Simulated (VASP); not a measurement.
All values below come from HSE06 screened hybrid (exact exchange on a k-mesh reduced by 3x3x1), VASP's PBE PAW potentials (set 64) (plane waves; VASP).

VASP input:

### POSCAR
```
SnS2 monolayer
1
    3.7003818860     0.0000000000    -0.0000000000
   -1.8501909431     3.2046248998     0.0000000000
   -0.0000000000     0.0000000000    21.2743910178
S Sn
2 1
Direct
  0.6666670000   0.3333330000   0.4305630347
  0.3333330000   0.6666670000   0.5694369653
  0.0000000000   0.0000000000   0.5000000000
```

INCAR:
```
SYSTEM=SnS2 monolayer
PREC=Normal; ENCUT=400; LREAL=.False.
LASPH=.True.; ISYM=3
EDIFF=1E-5; NELM=50; NELMIN=4
ALGO=Normal; LMAXMIX=4
ISMEAR=0; SIGMA=0.05
GGA=PE; LHFCALC=.True.; AEXX=0.25
HFSCREEN=0.2; PRECFOCK=Fast
ISIF=0
LWAVE=.False.; LCHARG=.False.; LVHAR=.True.
NKREDX=3; NKREDY=3
```

**KPOINTS**
```
Automatic mesh
0
G
 12 12 1
0 0 0
```

POTCAR, in this order: S Sn_d (PBE.64 set). Program: vasp_std. Read from the step before: WAVECAR.

Exact exchange is summed on a reduced mesh (NKRED).

What does the run give for the energy per atom (σ→0)?

The energy per atom (σ→0) comes out as -5.415 eV/atom.

OSZICAR:
```
...
DAV:   1    -0.162381604380E+02   -0.16238E+02   -0.52580E-01   867   0.664E+00    0.149E+00
DAV:   2    -0.162472648806E+02   -0.91044E-02   -0.37791E-02   770   0.123E+00    0.976E-01
DAV:   3    -0.162462079027E+02    0.10570E-02   -0.31708E-03  1059   0.426E-01    0.617E-01
DAV:   4    -0.162459066379E+02    0.30126E-03   -0.51685E-04   958   0.174E-01    0.357E-01
DAV:   5    -0.162458155537E+02    0.91084E-04   -0.92800E-05   894   0.877E-02    0.200E-01
DAV:   6    -0.162457857289E+02    0.29825E-04   -0.28274E-05   745   0.503E-02    0.110E-01
DAV:   7    -0.162457800396E+02    0.56893E-05   -0.94439E-06   596   0.268E-02
   1 F= -.16245780E+02 E0= -.16245780E+02  d E =-.542032E-19
```

The cell is a sheet with vacuum, built from SnS2 (1T layered). The cell's shape comes from a PBE relaxation.
